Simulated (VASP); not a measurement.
Output of a VASP run:

File OSZICAR:
```
       N       E                     dE             d eps       ncg     rms          rms(c)
DAV:   1     0.205974864545E+03    0.20597E+03   -0.11343E+04  2704   0.168E+03
DAV:   2    -0.121656023914E+02   -0.21814E+03   -0.20965E+03  3167   0.573E+02
DAV:   3    -0.254836374540E+02   -0.13318E+02   -0.12500E+02  3868   0.119E+02
DAV:   4    -0.262362231232E+02   -0.75259E+00   -0.73894E+00  4047   0.268E+01
DAV:   5    -0.262741974243E+02   -0.37974E-01   -0.37941E-01  4112   0.462E+00    0.133E+01
DAV:   6    -0.230162055056E+02    0.32580E+01   -0.15444E+01  4442   0.402E+01    0.474E+00
DAV:   7    -0.228616826697E+02    0.15452E+00   -0.74880E-01  4229   0.998E+00    0.297E+00
DAV:   8    -0.228395561525E+02    0.22127E-01   -0.16109E-01  3688   0.425E+00    0.808E-01
DAV:   9    -0.228364909854E+02    0.30652E-02   -0.30097E-02  3613   0.170E+00    0.447E-01
DAV:  10    -0.228363400085E+02    0.15098E-03   -0.25077E-03  4478   0.559E-01    0.152E-01
DAV:  11    -0.228362663817E+02    0.73627E-04   -0.43071E-04  3678   0.214E-01    0.314E-02
DAV:  12    -0.228362669869E+02   -0.60521E-06   -0.24123E-05  3573   0.581E-02    0.807E-03
DAV:  13    -0.228362665912E+02    0.39571E-06   -0.19006E-06  2427   0.185E-02
   1 F= -.22200447E+02 E0= -.22200203E+02  d E =-.222004E+02
```

**OUTCAR**
```
------------------------ aborting loop because EDIFF is reached ----------------------------------------
  FORCE on cell =-STRESS in cart. coord.  units (eV):
  Direction    XX          YY          ZZ          XY          YZ          ZX
  --------------------------------------------------------------------------------------
  Total        0.6235786      0.6235786      0.6235786      0.0000000      0.0000000      0.0000000
  in kB       49.0374143     49.0374143     49.0374143      0.0000000      0.0000000      0.0000000
  external PRESSURE =      -0.9625857 kB  Pullay stress =      50.0000000 kB
  volume of cell :       20.37
      direct lattice vectors                 reciprocal lattice vectors
     0.000000000  2.167777670  2.167777670    -0.230650960  0.230650960  0.230650960
     2.167777670  0.000000000  2.167777670     0.230650960 -0.230650960  0.230650960
     2.167777670  2.167777670  0.000000000     0.230650960  0.230650960 -0.230650960
  FREE ENERGIE OF THE ION-ELECTRON SYSTEM (eV)
  ---------------------------------------------------
  free  energy   TOTEN  =       -22.8362665912 eV

  energy  without entropy=      -22.8355322380  energy(sigma->0) =      -22.83602181
  enthalpy is  TOTEN    =       -22.2004473994 eV   P V=        0.6358191918

 reached required accuracy - stopping structural energy minimisation
```
(Selected blocks of OUTCAR.)

POSCAR:
```
NbN
1
    0.0000000000     2.1677776700     2.1677776700
    2.1677776700    -0.0000000000     2.1677776700
    2.1677776700     2.1677776700     0.0000000000
Nb N
1 1
Direct
  0.0000000000   0.0000000000   0.0000000000
  0.5000000000   0.5000000000   0.5000000000
```

Reconstruct the remaining input files.

Several could match; the one computed here: the input of the run itself, LDA (Ceperley-Alder, Perdew-Zunger), plane waves, VASP's LDA PAW potentials (set 64).

KPOINTS:
```
Automatic mesh
0
Gamma
14 14 14
0 0 0
```

**INCAR**
```
ISIF  =  3
ISMEAR  =  1   # Methfessel-Paxton
PREC  =  Accurate
LCHARG  =  F
NSW  =  40
PSTRESS  =  50   # kbar
IBRION  =  2   # conjugate gradients
EDIFF  =  1E-6   # SCF stop (eV)
EDIFFG  =  -0.02
NELM  =  100
LREAL  =  F
LWAVE  =  F
SYSTEM  =  NbN
SIGMA  =  0.1
LMAXMIX  =  4
ENCUT  =  620
ALGO  =  Normal   # blocked Davidson
LASPH  =  T
```

POTCAR, in this order: Nb_sv N (LDA.64 set). Program: vasp_std.

The compound is NbN in the rock salt structure, the cubic δ form, which competes with hexagonal ones. It was relaxed first under an external pressure of 5 GPa. VASP warned that the highest band is occupied, so more bands are needed.
